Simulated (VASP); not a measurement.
```xyz
2
Lattice="0.0000 2.9689 2.9689 2.9689 0.0000 2.9689 2.9689 2.9689 0.0000" Properties=species:S:1:pos:R:3 pbc="T T T"
Mg     0.0000     0.0000     0.0000
Se     1.4845     1.4845     1.4845
```

Calculation: G0W0 on PBE orbitals, VASP's PBE PAW potentials (set 64) (plane waves; VASP). Settings: PREC = Normal, 500 eV cut-off, 4×4×4 Γ-centred mesh, Gaussian smearing of 0.010 eV, potentials Mg_sv_GW Se_GW.

The mesh is coarse and the basis finite, so the quasiparticle values are not converged.

NBANDS = 88, ENCUTGW = 170 eV, NOMEGA = 64. The PBE levels (eV) that the step starts from are:

```tsv
state	KS energy	filling
k1 (0.00, 0.00, 0.00), band 5	-10.69	2
k1 (0.00, 0.00, 0.00), band 6	0.92	2
k1 (0.00, 0.00, 0.00), band 7	0.92	2
k1 (0.00, 0.00, 0.00), band 8	0.92	2
k1 (0.00, 0.00, 0.00), band 9	3.57	0
k1 (0.00, 0.00, 0.00), band 10	8.05	0
k1 (0.00, 0.00, 0.00), band 11	8.05	0
k1 (0.00, 0.00, 0.00), band 12	8.05	0
k6 (-0.25, 0.25, 0.00), band 5	-10.14	2
k6 (-0.25, 0.25, 0.00), band 6	-1.63	2
k6 (-0.25, 0.25, 0.00), band 7	-0.56	2
k6 (-0.25, 0.25, 0.00), band 8	0.53	2
k6 (-0.25, 0.25, 0.00), band 9	6.45	0
k6 (-0.25, 0.25, 0.00), band 10	7.29	0
k6 (-0.25, 0.25, 0.00), band 11	8.31	0
k6 (-0.25, 0.25, 0.00), band 12	8.90	0
k7 (0.50, 0.50, 0.00), band 5	-9.94	2
k7 (0.50, 0.50, 0.00), band 6	-2.03	2
k7 (0.50, 0.50, 0.00), band 7	-0.19	2
k7 (0.50, 0.50, 0.00), band 8	-0.19	2
k7 (0.50, 0.50, 0.00), band 9	4.35	0
k7 (0.50, 0.50, 0.00), band 10	5.81	0
k7 (0.50, 0.50, 0.00), band 11	11.67	0
k7 (0.50, 0.50, 0.00), band 12	12.22	0
```

Task: Give the quasiparticle energies and renormalisation factors Z.

Result: 
```json
[
 {"state": "k1 (0.00, 0.00, 0.00), band 5", "QP energy (eV)": "-11.72", "Z": "0.71"},
 {"state": "k1 (0.00, 0.00, 0.00), band 6", "QP energy (eV)": "-0.07", "Z": "0.77"},
 {"state": "k1 (0.00, 0.00, 0.00), band 7", "QP energy (eV)": "-0.07", "Z": "0.77"},
 {"state": "k1 (0.00, 0.00, 0.00), band 8", "QP energy (eV)": "-0.07", "Z": "0.77"},
 {"state": "k1 (0.00, 0.00, 0.00), band 9", "QP energy (eV)": "4.11", "Z": "0.81"},
 {"state": "k1 (0.00, 0.00, 0.00), band 10", "QP energy (eV)": "8.75", "Z": "0.79"},
 {"state": "k1 (0.00, 0.00, 0.00), band 11", "QP energy (eV)": "8.75", "Z": "0.79"},
 {"state": "k1 (0.00, 0.00, 0.00), band 12", "QP energy (eV)": "8.75", "Z": "0.79"},
 {"state": "k6 (-0.25, 0.25, 0.00), band 5", "QP energy (eV)": "-11.08", "Z": "0.72"},
 {"state": "k6 (-0.25, 0.25, 0.00), band 6", "QP energy (eV)": "-2.83", "Z": "0.76"},
 {"state": "k6 (-0.25, 0.25, 0.00), band 7", "QP energy (eV)": "-1.70", "Z": "0.76"},
 {"state": "k6 (-0.25, 0.25, 0.00), band 8", "QP energy (eV)": "-0.50", "Z": "0.77"},
 {"state": "k6 (-0.25, 0.25, 0.00), band 9", "QP energy (eV)": "7.09", "Z": "0.79"},
 {"state": "k6 (-0.25, 0.25, 0.00), band 10", "QP energy (eV)": "7.80", "Z": "0.79"},
 {"state": "k6 (-0.25, 0.25, 0.00), band 11", "QP energy (eV)": "8.99", "Z": "0.79"},
 {"state": "k6 (-0.25, 0.25, 0.00), band 12", "QP energy (eV)": "9.53", "Z": "0.79"},
 {"state": "k7 (0.50, 0.50, 0.00), band 5", "QP energy (eV)": "-10.85", "Z": "0.72"},
 {"state": "k7 (0.50, 0.50, 0.00), band 6", "QP energy (eV)": "-3.28", "Z": "0.75"},
 {"state": "k7 (0.50, 0.50, 0.00), band 7", "QP energy (eV)": "-1.31", "Z": "0.76"},
 {"state": "k7 (0.50, 0.50, 0.00), band 8", "QP energy (eV)": "-1.31", "Z": "0.76"},
 {"state": "k7 (0.50, 0.50, 0.00), band 9", "QP energy (eV)": "4.67", "Z": "0.81"},
 {"state": "k7 (0.50, 0.50, 0.00), band 10", "QP energy (eV)": "6.38", "Z": "0.80"},
 {"state": "k7 (0.50, 0.50, 0.00), band 11", "QP energy (eV)": "12.44", "Z": "0.77"},
 {"state": "k7 (0.50, 0.50, 0.00), band 12", "QP energy (eV)": "12.90", "Z": "0.77"}
]
```
On the mesh the gap opens from 2.65 to 4.18 eV.

The structure comes from a computed database's MgSe entry (F-43m); how it stands against other phases isn't given here. The cell was not relaxed at this level. The k-mesh is coarse (spacing up to 0.46 per Å, 2π included), so the numbers may not be converged in it.
